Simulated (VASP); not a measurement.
# Si (Fd-3m) in VASP: further runs, part 3 of 3

VASP 6.6.1. The steps go on from the part before.

## Step 4: Density of states, LDA

This run uses another cell than the first one, of 19.70 Å³/atom, 1.818 times its volume.

The input, POSCAR:

```
Si
1.0
    0.0000000000      2.7008806138      2.7008806138
    2.7008806138      0.0000000000      2.7008806138
    2.7008806138      2.7008806138      0.0000000000
Si
2
Direct
   -0.1250000000     -0.1250000000     -0.1250000000
    0.1250000000      0.1250000000      0.1250000000
```

The input, INCAR.step1:

```
SYSTEM = Si
PREC = Accurate ; ENCUT = 520
EDIFF = 1E-6 ; ISMEAR = -1
SIGMA = 0.1 ; LREAL = .False.
LASPH = .True. ; NELM = 80
ALGO = Normal ; ISIF = 2
LWAVE = .False. ; LCHARG = .True.
NBANDS = 11
```

The input, KPOINTS.step1:

```
Automatic mesh
0
Gamma
  13 13 13
  0 0 0
```

The input, INCAR.step2:

```
SYSTEM = Si
PREC = Accurate ; ENCUT = 520
EDIFF = 1E-6 ; ISMEAR = -5
SIGMA = 0.1 ; LREAL = .False.
LASPH = .True. ; NELM = 80
ALGO = Normal ; ISIF = 2
LWAVE = .False. ; LCHARG = .False.
LORBIT = 10 ; NBANDS = 11
NEDOS = 1001 ; ICHARG = 11
```

The input, KPOINTS.step2:

```
Automatic mesh
0
Gamma
  20 20 20
  0 0 0
```

Potentials or basis: VASP PAW LDA potentials, release 64 (Si).

Run with:

```bash
$ cat potpaw_LDA.64/Si/POTCAR > POTCAR
$ cp INCAR.step1 INCAR
$ cp KPOINTS.step1 KPOINTS
$ mpirun -np 1 vasp_std > vasp.out
$ cp INCAR.step2 INCAR
$ cp KPOINTS.step2 KPOINTS
$ mpirun -np 1 vasp_std > vasp.out
```

OUTCAR:

```text
SYSTEM = Si
   PREC = Accurate
   ENCUT = 520
   EDIFF = 1E-6
   ISMEAR = -5
   LREAL = .False.
   LASPH = .True.
   NELM = 80
   ISIF = 2
   LORBIT = 10
   ICHARG = 11

 ion  position               nearest neighbor table
   1  0.875  0.875  0.875-   2 2.34   2 2.34   2 2.34   2 2.34
   2  0.125  0.125  0.125-   1 2.34   1 2.34   1 2.34   1 2.34

  LATTYP: Found a face centered cubic cell.
 ALAT       =     5.4017612276

  Lattice vectors:

 A1 = (   0.0000000000,   2.7008806138,   2.7008806138)
 A2 = (   2.7008806138,   0.0000000000,   2.7008806138)
 A3 = (   2.7008806138,   2.7008806138,   0.0000000000)

Analysis of symmetry for initial positions (statically):
=====================================================================
 Subroutine PRICEL returns:
 Original cell was already a primitive cell.

 Routine SETGRP: Setting up the symmetry group for a
 face centered cubic supercell.

 Subroutine GETGRP returns: Found 48 space group operations
 (whereof 12 operations were pure point group operations)
 out of a pool of 48 trial point group operations.

The static configuration has the point symmetry D_3d.
 The point group associated with its full space group is O_h .

Analysis of symmetry for dynamics (positions and initial velocities):
=====================================================================
 Subroutine PRICEL returns:
 Original cell was already a primitive cell.

 Routine SETGRP: Setting up the symmetry group for a
 face centered cubic supercell.

 Subroutine GETGRP returns: Found 48 space group operations
 (whereof 12 operations were pure point group operations)
 out of a pool of 48 trial point group operations.

The dynamic configuration has the point symmetry D_3d.
 The point group associated with its full space group is O_h .

 Subroutine INISYM returns: Found 48 space group operations
 (whereof 12 operations are pure point group operations),
 and found     1 'primitive' translations

----------------------------------------------------------------------------------------

                                     Primitive cell

  volume of cell :      39.4045

  direct lattice vectors                    reciprocal lattice vectors
     0.000000000  2.700880614  2.700880614    -0.185124806  0.185124806  0.185124806
     2.700880614  0.000000000  2.700880614     0.185124806 -0.185124806  0.185124806
     2.700880614  2.700880614  0.000000000     0.185124806  0.185124806 -0.185124806

  length of vectors
     3.819621994  3.819621994  3.819621994     0.320645570  0.320645570  0.320645570

  position of ions in fractional coordinates (direct lattice)
     0.875000000  0.875000000  0.875000000
     0.125000000  0.125000000  0.125000000

  ion indices of the primitive-cell ions
   primitive index   ion index
                 1           1
                 2           2

----------------------------------------------------------------------------------------

 KPOINTS: Automatic mesh

Automatic generation of k-mesh.
 Grid dimensions read from file:
 generate k-points for:   20   20   20

 Generating k-lattice:

  Cartesian coordinates                     Fractional coordinates (reciprocal lattice)
    -0.009256240  0.009256240  0.009256240     0.050000000  0.000000000  0.000000000
     0.009256240 -0.009256240  0.009256240     0.000000000  0.050000000  0.000000000
[... 44 lines left out ...]
   total plane-waves  NPLWV =  21952
   dimension x,y,z NGX =    28 NGY =   28 NGZ =   28
   dimension x,y,z NGXF=    56 NGYF=   56 NGZF=   56
   ions per type =               2
   NGX,Y,Z   is equivalent  to a cutoff of  12.19, 12.19, 12.19 a.u.
   NGXF,Y,Z  is equivalent  to a cutoff of  24.37, 24.37, 24.37 a.u.
 SYSTEM =  Si
   PREC   = accura    normal or accurate (medium, high low for compatibility)
   ISTART =      0    job   : 0-new  1-cont  2-samecut
   ICHARG =     11    charge: 1-file 2-atom 10-const
   ISPIN  =      1    spin polarized calculation?
   LNONCOLLINEAR =      F non collinear calculations
   LSORBIT =      F    spin-orbit coupling
   LASPH  =      T    aspherical Exc in radial PAW
   ENCUT  =  520.0 eV  38.22 Ry    6.18 a.u.   7.10  7.10  7.10*2*pi/ulx,y,z
   NELM   =     80;   NELMIN=  2; NELMDL=  0     # of ELM steps
   EDIFF  = 0.1E-05   stopping-criterion for ELM
   LREAL  =      F    real-space projection
   EDIFFG = 0.1E-04   stopping-criterion for IOM
   NSW    =      0    number of steps for IOM
   IBRION =     -1    ionic relax: 0-MD 1-quasi-New 2-CG
   NFREE  =      0    steps in history (QN), initial steepest desc. (CG)
   ISIF   =      2    stress and relaxation
   ISYM   =      2    0-nonsym 1-usesym 2-fastsym
   POTIM  = 0.5000    time-step for ionic-motion
   TEBEG  =    0.0;   TEEND  =   0.0 temperature during run
   PSTRESS=    0.0 pullay stress
   NELECT =       8.0000    total number of electrons
   NUPDOWN=      -1.0000    fix difference up-down
   EMIN   =  10.00;   EMAX   =-10.00  energy-range for DOS
   EFERMI =   0.00;   METHOD = LEGACY
   ISMEAR =    -5;   SIGMA  =   0.10  broadening in eV -4-tet -1-fermi 0-gaus
   EFERMI_NEDOS =   21; number of points for ismear=-14 and -15
   IALGO  =     38    algorithm
   IMIX   =      4    mixing-type and parameters
     AMIX     =   0.40;   BMIX     =  1.00
     AMIX_MAG =   1.60;   BMIX_MAG =  1.00
  volume/ion in A,a.u.               =      19.70       132.96
  Fermi-wavevector in a.u.,A,eV,Ry     =   0.962180  1.818256 12.596130  0.925789
  Thomas-Fermi vector in A             =   2.091616
   LORBIT       =     10    0 simple, 1 ext, 2 COOP (PROOUT), +10 PAW based schemes
   GGA     = CA    functional components
   LHFCALC =     F    Hartree Fock is set to
   AEXX    =    0.0000 exact exchange contribution
   IVDW    =     0    specifies the selected vdW correction
   LEPSILON=     F    determine dielectric tensor
   LRPA    =     F    only Hartree local field effects (RPA)
 non-spin polarized calculation
 Fermi weights with tetrahedron method with Bloechl corrections
  energy-cutoff  :      520.00
  volume of cell :       39.40
 maximum number of plane-waves:      1073

 number of electron       8.0000001 magnetization

 Free energy of the ion-electron system (eV)
  ---------------------------------------------------
  ext. energy  EPLUGINS =         0.00000000
  ---------------------------------------------------
  free energy    TOTEN  =       -11.91991820 eV

  energy without entropy =      -11.91991820  energy(sigma->0) =      -11.91991820

 E-fermi :   5.9561     XC(G=0):  -9.6664

 val. band max:        5.9333470804   @ k =   0.0000   0.0000   0.0000
 cond. band min:       6.3865192815   @ k =   0.4000   0.4000   0.0000
 fundamental gap:      0.4531722010
 Fermi energy:         5.9560947441

 k-point     1 :       0.0000    0.0000    0.0000
  band No.  band energies     occupation
      1      -6.1336      2.00000
      2       5.9333      2.00000
      3       5.9333      2.00000
      4       5.9333      2.00000
      5       8.4648      0.00000
      6       8.4648      0.00000
      7       8.4648      0.00000
      8       9.3268      0.00000
      9      13.6700      0.00000
     10      13.6700      0.00000
     11      13.6801      0.00000
[... 309 lines left out ...]
 k-point    24 :      -0.3500    0.0500    0.0000
  band No.  band energies     occupation
      1      -4.4476      2.00000
      2       0.0461      2.00000
      3       4.4757      2.00000
      4       4.9259      2.00000
      5       7.7971      0.00000
      6       9.3302      0.00000
      7       9.4286      0.00000
      8      13.5530      0.00000
      9      13.8753      0.00000
     10      14.7461      0.00000
     11      15.9004      0.00000

 [... further k-points ...]
[... 5 lines left out ...]
  --------------------------------------------------------------------------------------
  -------------------------------------------------------------------------------------
  Total        0.0175868      0.0175868      0.0175868      0.0000000     -0.0000000     -0.0000000
  in kB        0.7150761      0.7150761      0.7150761      0.0000000     -0.0000000     -0.0000000
  external PRESSURE =       0.7150761 kB  Pullay stress =       0.0000000 kB

 VOLUME and BASIS-vectors are now :
 -----------------------------------------------------------------------------
  energy-cutoff  :      520.00
  volume of cell :       39.40
      direct lattice vectors                 reciprocal lattice vectors
     0.000000000  2.700880614  2.700880614    -0.185124806  0.185124806  0.185124806
     2.700880614  0.000000000  2.700880614     0.185124806 -0.185124806  0.185124806
     2.700880614  2.700880614  0.000000000     0.185124806  0.185124806 -0.185124806

 POSITION                                       TOTAL-FORCE (eV/Angst)
 -----------------------------------------------------------------------------------
      4.72654      4.72654      4.72654        -0.000000     -0.000000     -0.000000
      0.67522      0.67522      0.67522         0.000000      0.000000      0.000000
 -----------------------------------------------------------------------------------
    total drift:                               -0.000000     -0.000000     -0.000000

  FREE ENERGIE OF THE ION-ELECTRON SYSTEM (eV)
  ---------------------------------------------------
  free  energy   TOTEN  =       -11.9199181986 eV

  energy  without entropy=      -11.9199181986  energy(sigma->0) =      -11.91991820

 total charge

# of ion       s       p       d       tot
------------------------------------------
    1        0.759   0.958   0.000   1.716
    2        0.759   0.958   0.000   1.716
--------------------------------------------------
tot          1.518   1.915   0.000   3.433
```

Run time: 2.4 min. Hardware: 1 thread of Intel Xeon 8259CL, shared host; peak memory 0.19 GiB.

What came out:

```yaml
Valence_electrons_inside_the_program's_atomic_spheres: Si 1.72
```
